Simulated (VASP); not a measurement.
Calculation: PBEsol GGA, VASP's PBE PAW potentials (set 64) (plane waves; VASP).

VASP ran on this input.

File POSCAR:
```
SiO2
1.0
  5.0877257720   0.0000000000   0.0000000000
 -2.5438628860   4.4061002629   0.0000000000
  0.0000000000   0.0000000000   5.5684403698
Si O
3 6
Direct
  0.0000000000   0.5000000000   0.6666670000
  0.5000000000   0.0000000000   0.0000000000
  0.5000000000   0.5000000000   0.3333330000
  0.7917537415   0.5835074830   0.5000000000
  0.2082462585   0.7917537415   0.8333330000
  0.4164925170   0.2082462585   0.1666670000
  0.2082462585   0.4164925170   0.5000000000
  0.7917537415   0.2082462585   0.8333330000
  0.5835074830   0.7917537415   0.1666670000
```

KPOINTS:
```
K-points
0
gamma
 7 7 5
```

INCAR:
```
LOPTICS  =  T
NBANDS  =  87
EDIFF  =  1E-7   ! SCF stop (eV)
ENCUT  =  520
LCHARG  =  F
NELM  =  100   ! most electronic steps
LASPH  =  T
CSHIFT  =  0.1
PREC  =  Accurate
SYSTEM  =  SiO2
ALGO  =  Normal   ! blocked Davidson
LREAL  =  F   ! projection in real space or not
LWAVE  =  F
NEDOS  =  1001   ! DOS grid
GGA  =  PS
SIGMA  =  0.01   ! width (eV)
ISMEAR  =  0   ! Gaussian
```

POTCAR, in this order: Si O (PBE.64 set). Program: vasp_std.

What VASP printed:

OSZICAR:
```
       N       E                     dE             d eps       ncg     rms          rms(c)
DAV:   1     0.208029117298E+03    0.20803E+03   -0.20654E+04  4184   0.506E+02
DAV:   2    -0.726198064688E+02   -0.28065E+03   -0.26884E+03  5010   0.162E+02
DAV:   3    -0.828952663653E+02   -0.10275E+02   -0.10159E+02  5024   0.260E+01
DAV:   4    -0.829653275668E+02   -0.70061E-01   -0.70050E-01  5016   0.225E+00
DAV:   5    -0.829658711367E+02   -0.54357E-03   -0.54356E-03  4899   0.183E-01    0.249E+01
DAV:   6    -0.740506326093E+02    0.89152E+01   -0.88773E+00  4672   0.117E+01    0.126E+01
DAV:   7    -0.739926594132E+02    0.57973E-01   -0.78266E-01  5016   0.221E+00    0.434E+00
DAV:   8    -0.739551341385E+02    0.37525E-01   -0.34098E-02  4744   0.672E-01    0.166E+00
DAV:   9    -0.739585719030E+02   -0.34378E-02   -0.17341E-02  4712   0.423E-01    0.317E-01
DAV:  10    -0.739612583075E+02   -0.26864E-02   -0.15759E-03  4864   0.962E-02    0.576E-02
DAV:  11    -0.739614283721E+02   -0.17006E-03   -0.12763E-04  4952   0.415E-02    0.367E-02
DAV:  12    -0.739614380870E+02   -0.97149E-05   -0.13486E-05  4888   0.972E-03    0.130E-02
DAV:  13    -0.739614404461E+02   -0.23591E-05   -0.31949E-06  4784   0.550E-03    0.231E-03
DAV:  14    -0.739614405758E+02   -0.12968E-06   -0.11942E-07  4760   0.113E-03    0.323E-04
DAV:  15    -0.739614405883E+02   -0.12512E-07   -0.17306E-08  4168   0.391E-04
   1 F= -.73961441E+02 E0= -.73961441E+02  d E =-.350105E-22
 imaginary and real dielectric function
```

OUTCAR:
```
------------------------ aborting loop because EDIFF is reached ----------------------------------------
  FORCE on cell =-STRESS in cart. coord.  units (eV):
  Direction    XX          YY          ZZ          XY          YZ          ZX
  --------------------------------------------------------------------------------------
  Total       -0.0455347     -0.0455347     -0.0600564     -0.0000000     -0.0000000      0.0000000
  in kB       -0.5844417     -0.5844419     -0.7708300     -0.0000000     -0.0000000      0.0000000
  external PRESSURE =      -0.6465712 kB  Pullay stress =       0.0000000 kB
  volume of cell :      124.83
      direct lattice vectors                 reciprocal lattice vectors
     5.087725772  0.000000000  0.000000000     0.196551474  0.113479034  0.000000000
    -2.543862886  4.406100263  0.000000000     0.000000000  0.226958067  0.000000000
     0.000000000  0.000000000  5.568440370     0.000000000  0.000000000  0.179583498
 POSITION                                       TOTAL-FORCE (eV/Angst)
 -----------------------------------------------------------------------------------
     -1.27193      2.20305      3.71230         0.000000     -0.000000     -0.000000
      2.54386      0.00000      0.00000         0.000000     -0.000000     -0.000000
      1.27193      2.20305      1.85614         0.000000     -0.000000     -0.000000
      2.54386      2.57099      2.78422         0.000000      0.013864     -0.000000
     -0.95461      3.48855      4.64037        -0.012007      0.006932      0.000000
      1.58925      0.91755      0.92808        -0.012007     -0.006932      0.000000
     -0.00000      1.83511      2.78422         0.000000     -0.013864     -0.000000
      3.49848      0.91755      4.64037         0.012007     -0.006932      0.000000
      0.95461      3.48855      0.92808         0.012007      0.006932      0.000000
 -----------------------------------------------------------------------------------
    total drift:                               -0.000000      0.000000      0.006950
  FREE ENERGIE OF THE ION-ELECTRON SYSTEM (eV)
  ---------------------------------------------------
  free  energy   TOTEN  =       -73.9614405883 eV

  energy  without entropy=      -73.9614405883  energy(sigma->0) =      -73.96144059

 plasma frequency squared (from intraband transitions) (eV^2)
  --------------------------------------------------------------------------------------
       0.000       0.000       0.000
      -0.000       0.000       0.000
       0.000       0.000       0.000

 plasma frequency squared (from interband transitions, int dw w eps(2)(w)) (eV^2)
  --------------------------------------------------------------------------------------
     338.766       0.000      -0.000       0.000      -0.000       0.000
      -0.000      -0.000     338.766       0.000      -0.000      -0.000
      -0.000      -0.000      -0.000       0.000     339.936       0.000
```
(Selected blocks of OUTCAR.)

The structure comes from a computed database's SiO2 entry (P6_222); how it stands against other phases isn't given here. It was relaxed first.
